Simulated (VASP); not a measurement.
Input:

```xyz
1
Lattice="-1.6562 1.6690 1.6273 1.6562 -1.6690 1.6273 1.6562 1.6690 -1.6273" Properties=species:S:1:pos:R:3 pbc="T T T"
Nb     0.0000     0.0000     0.0000
```

These are PBE GGA, VASP's PBE PAW potentials (set 64) (plane waves; VASP) values and carry that method's errors. Numerical set-up: 400 eV cut-off, 14×14×14 Γ-centred mesh, first-order Methfessel-Paxton smearing of 0.10 eV, potentials Nb_sv.

What does the run give for the energy per atom (σ→0), band gap (on the k-mesh) with the smallest direct gap where there is one?

```
Property                                                     Value
------------------------  ----------------------------------------
band gap (on the k-mesh)  none (metal, semimetal or under 0.01 eV)
energy per atom (σ→0)                              -10.206 eV/atom
```

Only differences to runs with the same potentials and settings are physical.

The compound is Nb in the bcc structure. The cell was not relaxed at this level, and the lattice is strained from cubic to orthorhombic (Immm).
